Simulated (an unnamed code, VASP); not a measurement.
# CaGe2As4WCl2 (1T-CaCl2 under WGe2As4, AC) in two plane-wave programs, part 2 of 2

One calculation is typed for both programs; each brings its own data sets. How far apart do they land? Of the first pair: The structure shown is the start of the unnamed-code relaxation below; VASP solves that cell, so the two are compared at the walk's first step.

VASP 6.6.1 and the unnamed code.

So far: The structure; the unnamed code: relaxation, PBE with D3(BJ).

### 3. VASP: single point, PBE with D3(BJ), start cell, pair 1

Level of this step: PBE with D3(BJ), no spin polarisation; plane waves and PAW (Cl, Ca_sv, As, Ge_d, W) (VASP).

The same cell, functional, mesh and smearing now go to VASP, with its own data sets.

Lines of VASP's logs that name or quote its potential files are left out.

INCAR

```
SYSTEM = CaGe2As4WCl2
PREC = Accurate
ENCUT = 520
EDIFF = 1E-06
NELM = 120
ISMEAR = -1
SIGMA = 0.05
LREAL = .FALSE.
ALGO = Normal
GGA = PE
IVDW = 12
NBANDS = 49
LASPH = .TRUE.
LORBIT = 11
LWAVE = .FALSE.
LCHARG = .FALSE.
ISIF = 2
LDIPOL = .TRUE.
IDIPOL = 3
DIPOL = 0.5 0.5 0.506
LVHAR = .TRUE.
GGA_COMPAT = .FALSE.
EFERMI = MIDGAP
NELMDL = -8
KPAR = 2
```

POSCAR

```
CaGe2As4WCl2
1.0
    3.7462260000      0.0000000000      0.0000000000
   -1.8731130000      3.2443270000      0.0000000000
    0.0000000000      0.0000000000     62.3757860000
Cl Ca As Ge W
2 1 4 2 1
Direct
    0.6666666153      0.3333332306      0.3743439802
    0.3333333847      0.6666667694      0.4264044705
    0.0000000000      0.0000000000      0.4003742253
    0.6666666153      0.3333332306      0.4753016499
    0.0000000000      0.0000000000      0.5263310510
    0.0000000000      0.0000000000      0.5746266187
    0.6666666153      0.3333332306      0.6256560198
    0.0000000000      0.0000000000      0.4891371309
    0.0000000000      0.0000000000      0.6118205388
    0.6666666153      0.3333332306      0.5504788348
```

KPOINTS

```
Automatic mesh
0
Gamma
12 12 1
0 0 0
```

The projector-augmented-wave data sets are Cl, Ca_sv, As, Ge_d and W (PBE family, release 64).

Run with:

```sh
$ mpirun -np 2 vasp_std
```

Numbers of over 12 decimals in the logs are rounded to 6 here.

The log of the run:

```text
[banner, memory and clock lines left out]
running    2 mpi-ranks, on    1 nodes
 distrk:  each k-point on    1 cores,    2 groups
 distr:  one band on    1 cores,    1 groups

 POSCAR found type information on POSCAR ClCaAsGeW
 POSCAR found :  5 types and      10 ions
 LDA part: xc-table for (Slater+PW92), standard interpolation
|                                                                             |
|           W    W    AA    RRRRR   N    N  II  N    N   GGGG   !!!           |
|           W    W   A  A   R    R  NN   N  II  NN   N  G    G  !!!           |
|           W    W  A    A  R    R  N N  N  II  N N  N  G       !!!           |
|           W WW W  AAAAAA  RRRRR   N  N N  II  N  N N  G  GGG   !            |
|           WW  WW  A    A  R   R   N   NN  II  N   NN  G    G                |
|           W    W  A    A  R    R  N    N  II  N    N   GGGG   !!!           |
|                                                                             |
|     One of the lattice vectors is very long (>50 A), but AMIN is rather     |
|     large. This can spoil convergence since charge sloshing might occur     |
|     along the long lattice vector. If problems with convergence are         |
|     observed, try to decrease AMIN to a smaller value (e.g. 0.01).          |
|     Note: This warning only applies if the self-consistency cycle is        |
|     used.                                                                   |
|                                                                             |

 POSCAR, INCAR and KPOINTS ok, starting setup
 FFT: planning ... GRIDC
 FFT: planning ... GRID_SOFT
 FFT: planning ... GRID
 WAVECAR not read
 entering main loop
       N       E                     dE             d eps       ncg     rms          rms(c)
DAV:   1     0.711545582473E+03    0.71155E+03   -0.32043E+04  2166   0.149E+03
DAV:   2     0.563924821822E+02   -0.65515E+03   -0.63569E+03  2361   0.327E+02
DAV:   3    -0.471991371493E+02   -0.10359E+03   -0.10206E+03  2684   0.145E+02
DAV:   4    -0.531996442139E+02   -0.60005E+01   -0.59392E+01  2618   0.422E+01
DAV:   5    -0.536246040571E+02   -0.42496E+00   -0.42439E+00  3420   0.788E+00
DAV:   6    -0.536318641772E+02   -0.72601E-02   -0.72570E-02  2668   0.102E+00
DAV:   7    -0.536323327238E+02   -0.46855E-03   -0.46847E-03  3332   0.240E-01
DAV:   8    -0.536323457730E+02   -0.13049E-04   -0.13048E-04  3004   0.415E-02    0.178E+01
DAV:   9    -0.522097038253E+02    0.14226E+01   -0.64305E+00  2308   0.762E+00    0.653E+00
DAV:  10    -0.520363129806E+02    0.17339E+00   -0.31918E+00  2448   0.732E+00    0.554E+00
DAV:  11    -0.517969951278E+02    0.23932E+00   -0.91962E-01  2428   0.415E+00    0.874E-01
DAV:  12    -0.517942659781E+02    0.27291E-02   -0.13919E-01  2337   0.176E+00    0.520E-01
DAV:  13    -0.517956037312E+02   -0.13378E-02   -0.27709E-02  2436   0.641E-01    0.311E-01
DAV:  14    -0.517958556975E+02   -0.25197E-03   -0.64166E-03  2467   0.344E-01    0.923E-02
[...]
DAV:  22    -0.517966319018E+02   -0.49053E-04   -0.18555E-06  1684   0.434E-03    0.178E-03
DAV:  23    -0.517966670557E+02   -0.35154E-04   -0.12126E-06  1692   0.339E-03    0.102E-03
DAV:  24    -0.517966856885E+02   -0.18633E-04   -0.42923E-07  1548   0.193E-03    0.920E-04
DAV:  25    -0.517966943932E+02   -0.87047E-05   -0.72981E-08  1380   0.126E-03    0.480E-04
DAV:  26    -0.517967055980E+02   -0.11205E-04   -0.21519E-07  1388   0.120E-03    0.369E-04
DAV:  27    -0.517967075460E+02   -0.19480E-05   -0.36516E-08  1236   0.744E-04    0.302E-04
DAV:  28    -0.517967097088E+02   -0.21628E-05   -0.30208E-08  1235   0.615E-04    0.125E-04
DAV:  29    -0.517967107059E+02   -0.99710E-06   -0.13802E-08  1212   0.477E-04
   1 F= -.54963034E+02 E0= -.54962685E+02  d E =-.697990E-03
```

Parts of OUTCAR (step 3):

```text
ion  position               nearest neighbor table
   1  0.667  0.333  0.374-   3 2.70   3 2.70   3 2.70
   2  0.333  0.667  0.426-   3 2.70   3 2.70   3 2.70
   3  0.000  0.000  0.400-   1 2.70   1 2.70   2 2.70   2 2.70   1 2.70   2 2.70
   4  0.667  0.333  0.475-   8 2.33   8 2.33   8 2.33
   5  0.000  0.000  0.526-   8 2.32  10 2.64  10 2.64  10 2.64
   6  0.000  0.000  0.575-   9 2.32  10 2.64  10 2.64  10 2.64
   7  0.667  0.333  0.626-   9 2.33   9 2.33   9 2.33
   8  0.000  0.000  0.489-   5 2.32   4 2.33   4 2.33   4 2.33
   9  0.000  0.000  0.612-   6 2.32   7 2.33   7 2.33   7 2.33
  10  0.667  0.333  0.550-   5 2.64   5 2.64   6 2.64   6 2.64   5 2.64   6 2.64

  LATTYP: Found a hexagonal cell.
 ALAT       =     3.7462260000
 C/A-ratio  =    16.6502997950

 Subroutine GETGRP returns: Found  6 space group operations
 (whereof  6 operations were pure point group operations)

The static configuration has the point symmetry C_3v.

 Found     19 irreducible k-points:

   k-points           NKPTS =     19   k-points in BZ     NKDIM =     19   number of bands    NBANDS=     49

   dimension x,y,z NGX =    28 NGY =   28 NGZ =  480
   dimension x,y,z NGXF=    56 NGYF=   56 NGZF=  960

   ENCUT  =  520.0 eV  38.22 Ry    6.18 a.u.   6.97  6.97115.98*2*pi/ulx,y,z

   NELECT =      78.0000    total number of electrons

 k-points in reciprocal lattice and weights: Automatic mesh
   0.00000000  0.00000000  0.00000000       0.007
   0.08333333 -0.00000000  0.00000000       0.042
   0.16666667  0.00000000  0.00000000       0.042
   0.25000000  0.00000000  0.00000000       0.042
   0.33333333 -0.00000000  0.00000000       0.042
   0.41666667  0.00000000  0.00000000       0.042
   0.50000000  0.00000000  0.00000000       0.021
   0.08333333  0.08333333  0.00000000       0.042
   0.16666667  0.08333333  0.00000000       0.083
[...]
0.33333333  0.25000000  0.00000000       0.083
   0.33333333  0.33333333  0.00000000       0.014

 dipolmoment           0.000000      0.000000      0.014736 electrons x Angstroem

 average (electrostatic) potential at core
       1 -98.6457       2 -98.6921       3 -52.3479       4 -56.8842       5 -56.2473
       6 -56.2466       7 -56.8761       8 -81.9460       9 -81.9429      10 -47.7073

 E-fermi :  -1.6809

 k-point     1 :       0.0000    0.0000    0.0000
  band No.  band energies     occupation
    ...
     35      -3.7453      2.00000
     36      -2.9118      2.00000
     37      -2.9118      2.00000
     38      -2.4753      2.00000
     39      -2.1101      1.99963
     40      -1.5536      0.14546
     41      -1.2343      0.00026
     42       0.2868      0.00000
     43       0.2868      0.00000
     44       0.4436      0.00000
    ...

 k-point     2 :       0.0833   -0.0000    0.0000
  band No.  band energies     occupation
    ...
     35      -3.8647      2.00000
     36      -3.0849      2.00000
     37      -3.0201      2.00000
     38      -2.4185      2.00000
     39      -1.9024      1.97648
     40      -0.9171      0.00000
     41      -0.8540      0.00000
     42       0.2153      0.00000
     43       0.3831      0.00000
     44       0.5021      0.00000
    ...

 k-point     3 :       0.1667    0.0000    0.0000
  band No.  band energies     occupation
    ...
     35      -3.8860      2.00000
     36      -3.4005      2.00000
     37      -3.2843      2.00000
     38      -2.6168      2.00000
     39      -2.1155      1.99966
     40      -0.6671      0.00000
     41      -0.6494      0.00000
     42       0.3722      0.00000
     43       0.5661      0.00000
     44       0.6099      0.00000
    ...

 Edisp (eV)   -3.16632

  Total       0.93885     0.93885     6.99069     0.00000     0.00000    -0.00000
  in kB       1.98414     1.98414    14.77394     0.00000     0.00000    -0.00000
  external pressure =        6.25 kB  Pullay stress =        0.00 kB

  energy-cutoff  :      520.00
  volume of cell :      758.11
      direct lattice vectors                 reciprocal lattice vectors
     3.746226000  0.000000000  0.000000000     0.266935310  0.154115168  0.000000000
    -1.873113000  3.244327000  0.000000000     0.000000000  0.308230336  0.000000000
     0.000000000  0.000000000 62.375786000     0.000000000  0.000000000  0.016031862

 POSITION                                       TOTAL-FORCE (eV/Angst)
 -----------------------------------------------------------------------------------
      1.87311      1.08144     23.35000         0.000000     -0.000000      0.258144
     -0.00000      2.16288     26.59731        -0.000000      0.000000     -0.324501
      0.00000      0.00000     24.97366         0.000000      0.000000      0.031654
      1.87311      1.08144     29.64731         0.000000      0.000000     -2.615190
      0.00000      0.00000     32.83031         0.000000     -0.000000      2.418319
      0.00000      0.00000     35.84279         0.000000      0.000000     -2.430371
      1.87311      1.08144     39.02579        -0.000000      0.000000      2.688859
      0.00000      0.00000     30.51031         0.000000      0.000000      1.284185
      0.00000      0.00000     38.16279         0.000000      0.000000     -1.306283
      1.87311      1.08144     34.33655         0.000000      0.000000     -0.004816
 -----------------------------------------------------------------------------------
    total drift:                               -0.000001      0.000062     -0.000658

  FREE ENERGIE OF THE ION-ELECTRON SYSTEM (eV)
  ---------------------------------------------------
  free  energy   TOTEN  =       -54.9630340042 eV

  energy  without entropy=      -54.9623360142  energy(sigma->0) =      -54.96268501

 vacuum level on the upper side and lower side of the slab         2.867         2.648

 total charge
# of ion       s       p       d       tot
------------------------------------------
    1        1.597   3.571   0.000   5.168
    2        1.599   3.568   0.000   5.167
    3        2.035   5.867   0.254   8.156
    4        1.249   1.582   0.046   2.878
    5        1.207   1.558   0.061   2.825
    6        1.207   1.558   0.061   2.825
    7        1.247   1.581   0.046   2.874
    8        1.125   1.330  10.093  12.547
    9        1.125   1.328  10.093  12.546
   10        0.502   0.468   4.003   4.973
--------------------------------------------------
tot         12.893  22.411  24.656  59.960

[... 3 further parts left out ...]
```

This run has no spin polarisation, so a moment on W, if there is one, isn't seen. The data set W keeps the semicore shell frozen, which is cheaper and a little less accurate.

### 4. Differences

Known differences besides the potentials themselves: the unnamed code cuts the interaction across the vacuum, VASP repeats the sheet with a dipole correction (LDIPOL); the data sets hold 126 valence electrons in the unnamed code (on its default PAW (the set named soft_2) files) and 78 in VASP; the cutoff is 420 eV in the unnamed code and 520 eV in VASP. Total energies have different zeros and are not compared.

Forces (eV/Å; atoms numbered as in POSCAR):

| atom | unnamed code x, y, z | VASP x, y, z |
| --- | --- | --- |
| Cl1 | 0.000, 0.000, 0.285 | 0.000, 0.000, 0.258 |
| Cl2 | 0.000, 0.000, -0.350 | 0.000, 0.000, -0.325 |
| Ca3 | 0.000, 0.000, 0.031 | 0.000, 0.000, 0.032 |
| As4 | 0.000, 0.000, -2.575 | 0.000, 0.000, -2.615 |
| As5 | 0.000, 0.000, 2.335 | 0.000, 0.000, 2.418 |
| As6 | 0.000, 0.000, -2.347 | 0.000, 0.000, -2.430 |
| As7 | 0.000, 0.000, 2.648 | 0.000, 0.000, 2.689 |
| Ge8 | 0.000, 0.000, 1.272 | 0.000, 0.000, 1.284 |
| Ge9 | 0.000, 0.000, -1.294 | 0.000, 0.000, -1.306 |
| W10 | 0.000, 0.000, -0.005 | 0.000, 0.000, -0.005 |

The forces differ by 25 meV/Å r.m.s., which is 2.5 % of the r.m.s. force of 0.989 eV/Å (both taken over all components). Where the cell holds vacuum, a pressure given here is an average over it and none of the material.

### 5. The unnamed code: relaxation, PBE with D3(BJ)

This run makes the geometry at which the two programs are then compared.

The structure compared here is the end of the unnamed-code relaxation.

This is the run of step 2 again, met here at its other cell.

### 6. VASP: single point, PBE with D3(BJ), relaxed cell, pair 2

The same cell, functional, mesh and smearing now go to VASP, with its own data sets.

INCAR is that of step 3.

POSCAR

```
CaGe2As4WCl2
1.0
    3.7031739570      0.0000000000      0.0000000000
   -1.8515869785      3.2070427214      0.0000000000
    0.0000000000      0.0000000000     62.3757859674
Cl Ca As Ge W
2 1 4 2 1
Direct
    0.6666666667      0.3333333333      0.3703181777
    0.3333333333      0.6666666667      0.4213988528
    0.0000000000      0.0000000000      0.3959048872
    0.6666666667      0.3333333333      0.4716245309
    0.0000000000      0.0000000000      0.5292359777
    0.0000000000      0.0000000000      0.5755504029
    0.6666666667      0.3333333333      0.6332416796
    0.0000000000      0.0000000000      0.4902127056
    0.0000000000      0.0000000000      0.6145952538
    0.6666666667      0.3333333333      0.5523920655
```

KPOINTS is that of step 3.

Run with:

```sh
$ mpirun -np 2 vasp_std
```

The log of the run:

```text
[banner, memory and clock lines left out]
running    2 mpi-ranks, on    1 nodes
[...]
LDA part: xc-table for (Slater+PW92), standard interpolation
 [... a notice as in an earlier step ...]

 POSCAR, INCAR and KPOINTS ok, starting setup
[...]
entering main loop
       N       E                     dE             d eps       ncg     rms          rms(c)
DAV:   1     0.716482984426E+03    0.71648E+03   -0.31886E+04  2150   0.150E+03
DAV:   2     0.551486936149E+02   -0.66133E+03   -0.64145E+03  2393   0.333E+02
DAV:   3    -0.482766806279E+02   -0.10343E+03   -0.10197E+03  2678   0.146E+02
DAV:   4    -0.540624603544E+02   -0.57858E+01   -0.57300E+01  2634   0.418E+01
[...]
DAV:  26    -0.529024280009E+02   -0.10320E-04   -0.16042E-07  1426   0.137E-03    0.461E-04
DAV:  27    -0.529024323175E+02   -0.43166E-05   -0.11024E-07  1440   0.933E-04    0.530E-04
DAV:  28    -0.529024327717E+02   -0.45419E-06   -0.10595E-08  1281   0.681E-04
   1 F= -.56023425E+02 E0= -.56023087E+02  d E =-.676504E-03
```

Hardware: 2 MPI ranks of AMD EPYC 9R45 (Zen 5), shared host.

Parts of OUTCAR (step 6):

```text
 Edisp (eV)   -3.12099

  Total      -0.02166    -0.02166     0.10678     0.00000     0.00000    -0.00000
  in kB      -0.04685    -0.04685     0.23094     0.00000     0.00000    -0.00000
  external pressure =        0.05 kB  Pullay stress =        0.00 kB

 POSITION                                       TOTAL-FORCE (eV/Angst)
 -----------------------------------------------------------------------------------
      1.85159      1.06901     23.09889        -0.000000      0.000000     -0.030321
     -0.00000      2.13803     26.28508        -0.000000      0.000000      0.030038
      0.00000      0.00000     24.69488        -0.000000     -0.000000     -0.000855
      1.85159      1.06901     29.41795        -0.000000      0.000000     -0.038300
      0.00000      0.00000     33.01151         0.000000      0.000000      0.058477
      0.00000      0.00000     35.90041         0.000000     -0.000000     -0.058671
      1.85159      1.06901     39.49895        -0.000000      0.000000      0.038735
      0.00000      0.00000     30.57740         0.000000      0.000000      0.021757
      0.00000      0.00000     38.33586         0.000000      0.000000     -0.020723
      1.85159      1.06901     34.45589        -0.000000      0.000000     -0.000137
 -----------------------------------------------------------------------------------
    total drift:                               -0.000000      0.000000      0.000295

  FREE ENERGIE OF THE ION-ELECTRON SYSTEM (eV)
  ---------------------------------------------------
  free  energy   TOTEN  =       -56.0234248581 eV

  energy  without entropy=      -56.0227483539  energy(sigma->0) =      -56.02308661

[... 1 part as in an earlier step ...]

[... 2 further parts left out ...]
[key lines of the parts left out:]
E-fermi :  -1.7696
```

### 7. Side by side

What differs besides the data sets and the points named for the pairs above, as far as they apply: the data sets hold 126 valence electrons in the unnamed code (on its default PAW (the set named soft_2) files) and 78 in VASP. Total energies have different zeros and are not compared.

The two programs side by side:

| quantity | unnamed code | VASP | difference |
| --- | --- | --- | --- |
| gap on the k mesh (eV) | 0.421 | 0.417 | +0.004 |

Forces (eV/Å; atoms numbered as in POSCAR):

| atom | unnamed code x, y, z | VASP x, y, z |
| --- | --- | --- |
| Cl1 | 0.000, 0.000, 0.000 | 0.000, 0.000, -0.030 |
| Cl2 | 0.000, 0.000, 0.001 | 0.000, 0.000, 0.030 |
| Ca3 | 0.000, 0.000, -0.001 | 0.000, 0.000, -0.001 |
| As4 | 0.000, 0.000, 0.001 | 0.000, 0.000, -0.038 |
| As5 | 0.000, 0.000, 0.000 | 0.000, 0.000, 0.058 |
| As6 | 0.000, 0.000, 0.000 | 0.000, 0.000, -0.059 |
| As7 | 0.000, 0.000, 0.000 | 0.000, 0.000, 0.039 |
| Ge8 | 0.000, 0.000, 0.000 | 0.000, 0.000, 0.022 |
| Ge9 | 0.000, 0.000, 0.000 | 0.000, 0.000, -0.021 |
| W10 | 0.000, 0.000, 0.000 | 0.000, 0.000, 0.000 |

The forces differ by 21 meV/Å r.m.s., where the r.m.s. force is 0.000 eV/Å in the unnamed code and 0.020 eV/Å in VASP: the atoms lie near their places of rest in the unnamed code, so a percentage would say little (all taken over all components). A gap on the mesh is an upper bound, since the band edges may lie between its points; neither run holds spin-orbit coupling, which can move the band edges of a compound of W. Where the cell holds vacuum, a pressure given here is an average over it and none of the material.

### 8. Summary of results

| Quantity | Value |
| --- | --- |
| r.m.s. force difference (single point, PBE with D3(BJ), start cell, pair 1) | 2.5 % of the r.m.s. force |
| r.m.s. force difference (single point, PBE with D3(BJ), relaxed cell, pair 2) | 21 meV/Å |

The r.m.s. force difference is 21 meV/Å (single point, PBE with D3(BJ), relaxed cell, pair 2), beyond the 12 meV/Å picked in this series as the mark of a large difference. The data sets hold unlike numbers of valence electrons (126 in the unnamed code and 78 in VASP), so part of the differences may come from the potentials. What causes the difference of the single point, PBE with D3(BJ), relaxed cell, pair 2 pair stays open here. Such differences can come from data sets, numerical settings and the points named under the comparisons, not from the functional's error against experiment.

[Lines on the potential files, build, host, timing and source positions are cut from VASP's logs without a mark.]

[Logs are printed without paths, hosts, clocks, repeated set-up lines and the standing remarks that a program may print on its own settings, such as how far it seeks lower states.]

[Hosts, paths, dates, database ids (printed as entryN), source tags and the programs' standing remarks are cut or masked in the printed files.]

[VASP runs that did not converge can be left out without a line of their own.]
